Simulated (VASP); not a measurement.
# GdNi3 (Fm-3m) in VASP: single point with PBE

Aim: the single point of GdNi3 with PBE.

Everything below comes from runs of VASP 6.6.1. Logs are shortened: lines on timing, memory, paths and dates and some standing lists are left out, and cuts for length are marked.

## 1. The cell of the first run

Symmetry: Fm-3m, No. 225, cubic system. The conventional cell has a = 6.691 Å, b = 6.691 Å, c = 6.691 Å, α = 90.00°, β = 90.00°, γ = 90.00°. Within 3.8 Å of Gd (site symmetry m-3m) lie 14 Ni at 2.90 to 3.35 Å. Within 3.8 Å of Ni (site symmetry m-3m) lie 8 Ni at 2.90 Å and 6 Gd at 3.35 Å. Within 3.8 Å of Ni (site symmetry -43m) lie 4 Gd at 2.90 Å and 10 Ni at 2.90 to 3.35 Å.

## 2. Single point, PBE, collinear spin, ferromagnetic start

Contents of INCAR:

```
SYSTEM = GdNi3
PREC     = Accurate       ! precision mode
ENCUT    = 600            ! plane-wave cutoff, eV
EDIFF    = 1E-6           ! SCF threshold, eV
ISMEAR   = -1             ! smearing method
SIGMA    = 0.1            ! smearing width, eV
LREAL    = .FALSE.        ! projectors in reciprocal space
LASPH    = .TRUE.         ! aspherical terms in the spheres
NELM     = 200            ! most SCF steps
ALGO     = Normal         ! electronic algorithm
ISIF     = 2              ! what is computed and relaxed
LWAVE    = .FALSE.        ! write WAVECAR
LCHARG   = .FALSE.        ! write CHGCAR
ISPIN    = 2              ! spin polarisation
MAGMOM   = 7.64 0.14 -0.01 -0.01 ! initial moments
LORBIT   = 11             ! projections on sites
LMAXMIX  = 6              ! l up to which the mixer works
GGA      = PE             ! functional
NBANDS   = 36             ! bands
GGA_COMPAT= .FALSE.
```

Contents of KPOINTS:

```
regular mesh
0
G
  6 6 6
  0 0 0
```

Contents of POSCAR:

```
GdNi3
1.0
    0.0000000000      3.3457213400      3.3457213400
    3.3457213400      0.0000000000      3.3457213400
    3.3457213400      3.3457213400      0.0000000000
Gd Ni
1 3
Direct
    0.0000000000      0.0000000000      0.0000000000
    0.5000000000      0.5000000000      0.5000000000
    0.2500000000      0.2500000000      0.2500000000
    0.7500000000      0.7500000000      0.7500000000
```

Potentials or basis: VASP PAW PBE potentials, release 64 (Gd, Ni).

The run is started by

```bash
cat potpaw_PBE.64/Gd/POTCAR potpaw_PBE.64/Ni/POTCAR > POTCAR
mpirun -np 1 vasp_std > vasp.out
```

OUTCAR:

```text
SYSTEM = GdNi3
   PREC = Accurate
   ENCUT = 600
   EDIFF = 1E-6
   ISMEAR = -1
   LREAL = .FALSE.
   LASPH = .TRUE.
   NELM = 200
   ISIF = 2
   ISPIN = 2
   LORBIT = 11
   GGA = PE

 ion  position               nearest neighbor table
   1  0.000  0.000  0.000-   4 2.90   4 2.90   4 2.90   3 2.90   4 2.90   3 2.90   3 2.90   3 2.90

   2  0.500  0.500  0.500-   3 2.90   3 2.90   3 2.90   3 2.90   4 2.90   4 2.90   4 2.90   4 2.90

   3  0.250  0.250  0.250-   1 2.90   1 2.90   1 2.90   1 2.90   2 2.90   2 2.90   2 2.90   2 2.90

   4  0.750  0.750  0.750-   2 2.90   2 2.90   2 2.90   1 2.90   2 2.90   1 2.90   1 2.90   1 2.90

  LATTYP: Found a face centered cubic cell.
 ALAT       =     6.6914426800

  Lattice vectors:

 A1 = (   0.0000000000,   3.3457213400,   3.3457213400)
 A2 = (   3.3457213400,   0.0000000000,   3.3457213400)
 A3 = (   3.3457213400,   3.3457213400,   0.0000000000)

Analysis of symmetry for initial positions (statically):
=====================================================================
 Subroutine PRICEL returns:
 Original cell was already a primitive cell.

 Routine SETGRP: Setting up the symmetry group for a
 face centered cubic supercell.

 Subroutine GETGRP returns: Found 48 space group operations
 (whereof 48 operations were pure point group operations)
 out of a pool of 48 trial point group operations.

The static configuration has the point symmetry O_h .

Analysis of symmetry for dynamics (positions and initial velocities):
=====================================================================
 Subroutine PRICEL returns:
 Original cell was already a primitive cell.

 Routine SETGRP: Setting up the symmetry group for a
 face centered cubic supercell.

 Subroutine GETGRP returns: Found 48 space group operations
 (whereof 48 operations were pure point group operations)
 out of a pool of 48 trial point group operations.

The dynamic configuration has the point symmetry O_h .

Analysis of structural, dynamic, and magnetic symmetry:
=====================================================================
 Subroutine PRICEL returns:
 Original cell was already a primitive cell.

 Routine SETGRP: Setting up the symmetry group for a
 face centered cubic supercell.

 Subroutine GETGRP returns: Found 48 space group operations
 (whereof 48 operations were pure point group operations)
 out of a pool of 48 trial point group operations.

The overall configuration has the point symmetry O_h .

 Subroutine INISYM returns: Found 48 space group operations
 (whereof 48 operations are pure point group operations),
 and found     1 'primitive' translations

----------------------------------------------------------------------------------------

                                     Primitive cell

  volume of cell :      74.9030

  direct lattice vectors                    reciprocal lattice vectors
     0.000000000  3.345721340  3.345721340    -0.149444604  0.149444604  0.149444604
     3.345721340  0.000000000  3.345721340     0.149444604 -0.149444604  0.149444604
     3.345721340  3.345721340  0.000000000     0.149444604  0.149444604 -0.149444604

  length of vectors
     4.731564495  4.731564495  4.731564495     0.258845647  0.258845647  0.258845647

  position of ions in fractional coordinates (direct lattice)
     0.000000000  0.000000000  0.000000000
     0.500000000  0.500000000  0.500000000
     0.250000000  0.250000000  0.250000000
     0.750000000  0.750000000  0.750000000

  ion indices of the primitive-cell ions
   primitive index   ion index
                 1           1
                 2           2
                 3           3
                 4           4

----------------------------------------------------------------------------------------

 KPOINTS: regular mesh

Automatic generation of k-mesh.
 Grid dimensions read from file:
 generate k-points for:    6    6    6

 Generating k-lattice:

  Cartesian coordinates                     Fractional coordinates (reciprocal lattice)
    -0.024907434  0.024907434  0.024907434     0.166666667  0.000000000  0.000000000
     0.024907434 -0.024907434  0.024907434     0.000000000  0.166666667  0.000000000
     0.024907434  0.024907434 -0.024907434     0.000000000  0.000000000  0.166666667

  Length of vectors
     0.043140941  0.043140941  0.043140941

  Shift w.r.t. Gamma in fractional coordinates (k-lattice)
     0.000000000  0.000000000  0.000000000

 Subroutine IBZKPT returns following result:
 ===========================================

 Found     16 irreducible k-points:

 Following reciprocal coordinates:
            Coordinates               Weight
  0.000000  0.000000  0.000000      1.000000
  0.166667  0.000000  0.000000      8.000000
  0.333333  0.000000  0.000000      8.000000
  0.500000  0.000000  0.000000      4.000000
  0.166667  0.166667  0.000000      6.000000
  0.333333  0.166667  0.000000     24.000000
[... 8 lines left out ...]
 -0.333333  0.333333  0.166667     24.000000
 -0.333333  0.500000  0.166667     12.000000
   k-points           NKPTS =     16   k-points in BZ     NKDIM =     16   number of bands    NBANDS=     36
   number of dos      NEDOS =    301   number of ions     NIONS =      4
   total plane-waves  NPLWV =  64000
   dimension x,y,z NGX =    40 NGY =   40 NGZ =   40
   dimension x,y,z NGXF=    80 NGYF=   80 NGZF=   80
   ions per type =               1   3
   NGX,Y,Z   is equivalent  to a cutoff of  14.05, 14.05, 14.05 a.u.
   NGXF,Y,Z  is equivalent  to a cutoff of  28.11, 28.11, 28.11 a.u.
 SYSTEM =  GdNi3
   PREC   = accura    normal or accurate (medium, high low for compatibility)
   ISTART =      0    job   : 0-new  1-cont  2-samecut
   ICHARG =      2    charge: 1-file 2-atom 10-const
   ISPIN  =      2    spin polarized calculation?
   LNONCOLLINEAR =      F non collinear calculations
   LSORBIT =      F    spin-orbit coupling
   LASPH  =      T    aspherical Exc in radial PAW
   ENCUT  =  600.0 eV  44.10 Ry    6.64 a.u.   9.45  9.45  9.45*2*pi/ulx,y,z
   NELM   =    200;   NELMIN=  2; NELMDL= -5     # of ELM steps
   EDIFF  = 0.1E-05   stopping-criterion for ELM
   LREAL  =      F    real-space projection
   EDIFFG = 0.1E-04   stopping-criterion for IOM
   NSW    =      0    number of steps for IOM
   IBRION =     -1    ionic relax: 0-MD 1-quasi-New 2-CG
   NFREE  =      0    steps in history (QN), initial steepest desc. (CG)
   ISIF   =      2    stress and relaxation
   ISYM   =      2    0-nonsym 1-usesym 2-fastsym
   POTIM  = 0.5000    time-step for ionic-motion
   TEBEG  =    0.0;   TEEND  =   0.0 temperature during run
   PSTRESS=    0.0 pullay stress
   NELECT =      48.0000    total number of electrons
   NUPDOWN=      -1.0000    fix difference up-down
   EMIN   =  10.00;   EMAX   =-10.00  energy-range for DOS
   EFERMI =   0.00;   METHOD = LEGACY
   ISMEAR =    -1;   SIGMA  =   0.10  broadening in eV -4-tet -1-fermi 0-gaus
   EFERMI_NEDOS =   21; number of points for ismear=-14 and -15
   IALGO  =     38    algorithm
   IMIX   =      4    mixing-type and parameters
     AMIX     =   0.40;   BMIX     =  1.00
     AMIX_MAG =   1.60;   BMIX_MAG =  1.00
  volume/ion in A,a.u.               =      18.73       126.37
  Fermi-wavevector in a.u.,A,eV,Ry     =   1.411417  2.667192 27.104155  1.992099
  Thomas-Fermi vector in A             =   2.533271
   LORBIT       =     11    0 simple, 1 ext, 2 COOP (PROOUT), +10 PAW based schemes
   GGA     = PE    functional components
   LHFCALC =     F    Hartree Fock is set to
   AEXX    =    0.0000 exact exchange contribution
   IVDW    =     0    specifies the selected vdW correction
   LEPSILON=     F    determine dielectric tensor
   LRPA    =     F    only Hartree local field effects (RPA)
 spin polarized calculation
  energy-cutoff  :      600.00
  volume of cell :       74.90
 maximum number of plane-waves:      2529
 NGX is ok and might be reduce to    40
   NGX = 19   NGY = 19   NGZ = 19

 number of electron      48.0000023 magnetization       7.1554616

 Free energy of the ion-electron system (eV)
  ---------------------------------------------------
  ext. energy  EPLUGINS =         0.00000000
  ---------------------------------------------------
  free energy    TOTEN  =       -27.64014264 eV

  energy without entropy =      -27.46843270  energy(sigma->0) =      -27.55428767

 E-fermi :   4.4760     XC(G=0): -11.0261

 val. band max:        4.4636117103   @ k =   0.5000   0.3333   0.0000
 cond. band min:       4.4840087314   @ k =   0.5000   0.3333   0.1667
 fundamental gap:      0.0203970211
 Fermi energy:         4.4759991275

 spin component 1

 k-point     1 :       0.0000    0.0000    0.0000
  band No.  band energies     occupation
      1     -40.0868      1.00000
      2     -17.4629      1.00000
      3     -17.4629      1.00000
      4     -17.4629      1.00000
      5      -1.6429      1.00000
      6       0.3176      1.00000
[... 28 lines left out ...]
     35       9.9988      0.00000
     36       9.9988      0.00000

 k-point     2 :       0.1667    0.0000    0.0000
  band No.  band energies     occupation
      1     -40.0864      1.00000
      2     -17.4757      1.00000
      3     -17.4646      1.00000
      4     -17.4646      1.00000
      5      -1.2971      1.00000
      6       0.3184      1.00000
[... 28 lines left out ...]
     35      11.0066      0.00000
     36      11.0066      0.00000
[... 505 lines left out ...]
     35       9.7293      0.00000
     36      11.2935      0.00000

 k-point    16 :      -0.3333    0.5000    0.1667
  band No.  band energies     occupation
      1     -40.0849      1.00000
      2     -17.5039      1.00000
      3     -17.4873      1.00000
      4     -17.4796      1.00000
      5       0.3182      1.00000
      6       0.3263      1.00000
[... 28 lines left out ...]
     35       9.4371      0.00000
     36      11.9283      0.00000
 Fermi energy:         4.4759991275

 spin component 2

 k-point     1 :       0.0000    0.0000    0.0000
  band No.  band energies     occupation
      1     -36.9466      1.00000
      2     -15.2693      1.00000
      3     -15.2693      1.00000
      4     -15.2693      1.00000
      5      -1.4712      1.00000
      6       2.3302      1.00000
[... 28 lines left out ...]
     35      10.1975      0.00000
     36      10.1975      0.00000

 k-point     2 :       0.1667    0.0000    0.0000
  band No.  band energies     occupation
      1     -36.9462      1.00000
      2     -15.2882      1.00000
      3     -15.2717      1.00000
      4     -15.2717      1.00000
      5      -1.1169      1.00000
      6       2.4221      1.00000
[... 28 lines left out ...]
     35      11.3877      0.00000
     36      11.3877      0.00000
[... 505 lines left out ...]
     35      10.5079      0.00000
     36      11.6304      0.00000

 k-point    16 :      -0.3333    0.5000    0.1667
  band No.  band energies     occupation
      1     -36.9438      1.00000
      2     -15.3290      1.00000
      3     -15.3046      1.00000
      4     -15.2934      1.00000
      5       1.4774      1.00000
      6       1.7914      1.00000
[... 28 lines left out ...]
     35      10.2304      0.00000
     36      12.3754      0.00000

------------------------ aborting loop because EDIFF is reached ----------------------------------------

  FORCE on cell =-STRESS in cart. coord.  units (eV):
  Direction    XX          YY          ZZ          XY          YZ          ZX
  --------------------------------------------------------------------------------------
  -------------------------------------------------------------------------------------
  Total       -7.2954795     -7.2954795     -7.2954795      0.0000000      0.0000000     -0.0000000
  in kB     -156.0504879   -156.0504879   -156.0504879      0.0000000      0.0000000     -0.0000000
  external PRESSURE =    -156.0504879 kB  Pullay stress =       0.0000000 kB

 VOLUME and BASIS-vectors are now :
 -----------------------------------------------------------------------------
  energy-cutoff  :      600.00
  volume of cell :       74.90
      direct lattice vectors                 reciprocal lattice vectors
     0.000000000  3.345721340  3.345721340    -0.149444604  0.149444604  0.149444604
     3.345721340  0.000000000  3.345721340     0.149444604 -0.149444604  0.149444604
     3.345721340  3.345721340  0.000000000     0.149444604  0.149444604 -0.149444604

 POSITION                                       TOTAL-FORCE (eV/Angst)
 -----------------------------------------------------------------------------------
      0.00000      0.00000      0.00000        -0.000000     -0.000000     -0.000000
      3.34572      3.34572      3.34572        -0.000000     -0.000000     -0.000000
      1.67286      1.67286      1.67286        -0.000000     -0.000000     -0.000000
      5.01858      5.01858      5.01858         0.000000      0.000000      0.000000
 -----------------------------------------------------------------------------------
    total drift:                               -0.000000      0.000000      0.000000

  FREE ENERGIE OF THE ION-ELECTRON SYSTEM (eV)
  ---------------------------------------------------
  free  energy   TOTEN  =       -27.6401426441 eV

  energy  without entropy=      -27.4684326990  energy(sigma->0) =      -27.55428767

 total charge

# of ion       s       p       d       f       tot
--------------------------------------------------
    1        2.052   5.599   0.514   7.017  15.181
    2        0.392   0.216   8.297   0.000   8.905
    3        0.430   0.212   8.381   0.000   9.022
    4        0.430   0.212   8.381   0.000   9.022
--------------------------------------------------
tot          3.303   6.239  25.572   7.017  42.131

 magnetization (x)

# of ion       s       p       d       f       tot
--------------------------------------------------
    1        0.001  -0.076   0.086   6.793   6.804
    2       -0.002   0.005   0.065   0.000   0.068
    3        0.001   0.010  -0.026   0.000  -0.014
    4        0.001   0.010  -0.026   0.000  -0.014
--------------------------------------------------
tot          0.002  -0.050   0.100   6.793   6.844
```

Wall time 5.5 min (1 thread of Intel Xeon 8259CL, shared host); peak memory 0.34 GiB.

Results:

| Property | Result |
| --- | --- |
| Free energy | -27.6401 eV |
| Pressure | -15.6 GPa |
| Net moment | 7.16 μB per cell |
| Site moments | Gd +6.80; Ni +0.07, -0.01 (each value once) μB |
| Valence electrons inside the program's atomic spheres | Gd 15.18; Ni 8.90, 9.02 (each value once) |

Levels at points of the mesh, in eV from the Fermi level:
Spin up:
```
           k point  band 23  band 24  band 25  band 26  band 27  band 28  band 29  band 30  band 31  band 32
(0.00, 0.00, 0.00)    -0.95    -0.45    -0.45    -0.44    -0.44     1.46     1.46     1.46     3.75     3.75
(0.50, 0.00, 0.00)    -1.28    -0.49    -0.49    -0.36    -0.36    -0.11     1.12     1.12     3.21     3.54
(0.50, 0.50, 0.00)    -0.56    -0.55    -0.55    -0.46    -0.27    -0.08     0.75     1.25     1.25     3.58
```
Spin down:
| k point | band 17 | band 18 | band 19 | band 20 | band 21 | band 22 | band 23 | band 24 |
| --- | --- | --- | --- | --- | --- | --- | --- | --- |
| (0.00, 0.00, 0.00) | -0.49 | -0.49 | -0.44 | -0.44 | 0.96 | 1.13 | 1.13 | 1.13 |
| (0.50, 0.00, 0.00) | -0.50 | -0.50 | -0.36 | -0.36 | -0.10 | 1.09 | 1.23 | 1.23 |
| (0.50, 0.50, 0.00) | -0.50 | -0.45 | -0.45 | -0.22 | -0.13 | 0.93 | 0.93 | 0.96 |

Caveat: the cell stands under tension; spin-orbit coupling is left out, which moves the levels of the heavy elements; semilocal functionals describe open f shells poorly, which spoils levels, moments and volumes.
